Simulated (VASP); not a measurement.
```
BaS2
1.0
    4.56038    -2.37033    -0.00998
    4.56038     2.37033    -0.00998
   -4.17195     0.00000     7.97018
Ba S
2 4
Direct
  0.14142   0.85858   0.25000
  0.85858   0.14142   0.75000
  0.48404   0.19707   0.97863
  0.51596   0.80293   0.02137
  0.80293   0.51596   0.52137
  0.19707   0.48404   0.47863
```

Method: PBEsol GGA, VASP's PBE PAW potentials (set 64) (plane waves; VASP 6.6.1). Run with 400 eV cut-off, 10×10×5 Γ-centred mesh, Gaussian smearing of 0.010 eV, potentials Ba_sv S.

Problem. What does the run give for the energy per atom (σ→0)?

Solution. 
```json
{
  "energy per atom (σ→0)": "-5.088 eV/atom"
}
```

Only differences to runs with the same potentials and settings are physical.

The structure comes from a computed database's BaS2 entry (C2/c); how it stands against other phases isn't given here. It was relaxed first.
